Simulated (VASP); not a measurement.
Method: PBE GGA with spin-orbit coupling, VASP's PBE PAW potentials (set 64) (plane waves; VASP).

VASP ran on this input.

File POSCAR:
```
VS2
1
    3.1814253552    -0.0000000000     0.0000000000
   -1.5907126776     2.7551949190    -0.0000000000
    0.0000000000     0.0000000000     6.5393999762
V S
1 2
Direct
  0.0000000000   0.0000000000   0.0000000000
  0.6666670000   0.3333330000   0.7755332392
  0.3333330000   0.6666670000   0.2244667608
```

INCAR:
```
! general
SYSTEM     = VS2
PREC       = Accurate
ENCUT      = 400
LREAL      = .False.
LASPH      = .True.
ISYM       = 2
NBANDS     = 32
ICHARG     = 11

! electronic loop
EDIFF      = 1E-7
NELM       = 100
ALGO       = Normal
LMAXMIX    = 4

! smearing
ISMEAR     = -5

! functional
GGA        = PE
GGA_COMPAT = .False.

! spin
LSORBIT    = .True.
SAXIS      = 0 0 1

! output
LWAVE      = .False.
LCHARG     = .False.
LORBIT     = 11

! other
LORBMOM    = .True.
```

### KPOINTS
```
Automatic mesh
0
Gamma
12 12 6
0 0 0
```

POTCAR, in this order: V_sv S (PBE.64 set). Program: vasp_ncl. Read from the step before: CHGCAR. The INCAR's line for the spin-polarised start is left out here.

Output of the run:

File OSZICAR:
```
       N       E                     dE             d eps       ncg     rms          rms(c)
DAV:   1     0.210609272003E+03    0.21061E+03   -0.11794E+04 11480   0.126E+03
DAV:   2    -0.415096613653E+01   -0.21476E+03   -0.20588E+03 11576   0.377E+02
DAV:   3    -0.194246474080E+02   -0.15274E+02   -0.14763E+02 12680   0.930E+01
DAV:   4    -0.198310977076E+02   -0.40645E+00   -0.40389E+00 11536   0.147E+01
DAV:   5    -0.198419766376E+02   -0.10879E-01   -0.10870E-01 12256   0.240E+00
DAV:   6    -0.198423212035E+02   -0.34457E-03   -0.34451E-03 11832   0.404E-01
DAV:   7    -0.198423328369E+02   -0.11633E-04   -0.11635E-04 12632   0.698E-02
DAV:   8    -0.198423332092E+02   -0.37238E-06   -0.37160E-06 11544   0.120E-02
DAV:   9    -0.198423332267E+02   -0.17461E-07   -0.17757E-07  9416   0.231E-03
   1 F= -.19842333E+02 E0= -.19842333E+02  d E =0.000000E+00  mag=     0.0000     0.0000     0.5135
```

File OUTCAR:
```



 magnetization (x)

# of ion       s       p       d       tot
------------------------------------------
    1        0.000  -0.000   0.000  -0.000
    2       -0.000  -0.000   0.000  -0.000
    3       -0.000  -0.000   0.000  -0.000
--------------------------------------------------
tot         -0.000  -0.000   0.000  -0.000

 magnetization (y)

# of ion       s       p       d       tot
------------------------------------------
    1       -0.000   0.000   0.000  -0.000
    2       -0.000   0.000   0.000   0.000
    3       -0.000   0.000   0.000   0.000
--------------------------------------------------
tot         -0.000   0.000   0.000   0.000

 magnetization (z)

# of ion       s       p       d       tot
------------------------------------------
    1        0.008   0.005   0.505   0.518
    2       -0.001  -0.026   0.000  -0.027
    3       -0.001  -0.026   0.000  -0.027
--------------------------------------------------
tot          0.006  -0.048   0.505   0.464

 orbital moment (x)

 # of ion     p       d       tot
 ----------------------------------------
  1        -0.000   0.000   0.000
  2        -0.000   0.000  -0.000
  3         0.000   0.000   0.000

 orbital moment (y)

 # of ion     p       d       tot
 ----------------------------------------
  1         0.000   0.000   0.000
  2         0.000   0.000   0.000
  3         0.000   0.000   0.000

 orbital moment (z)

 # of ion     p       d       tot
 ----------------------------------------
  1         0.000  -0.006  -0.006
  2        -0.000   0.000  -0.000
  3        -0.000   0.000  -0.000

 Ion:    1  E_soc:     -0.0167538

 Ion:    2  E_soc:     -0.0021340

 Ion:    3  E_soc:     -0.0021340
```
(Selected blocks of OUTCAR.)

The density is held fixed in this step, so its total energy isn't self-consistent and serves only for differences between spin axes at the same density (force theorem), and its stress isn't to be used. Moments are given in the frame of SAXIS. The run has a spin-polarised start. Without a dispersion term in the relaxation, distances and binding between the weakly bound layers, chains or molecules are unreliable, and so is what depends on them.

The structure comes from a computed database's VS2 entry (P-3m1); how it stands against other phases isn't given here. It was relaxed first.
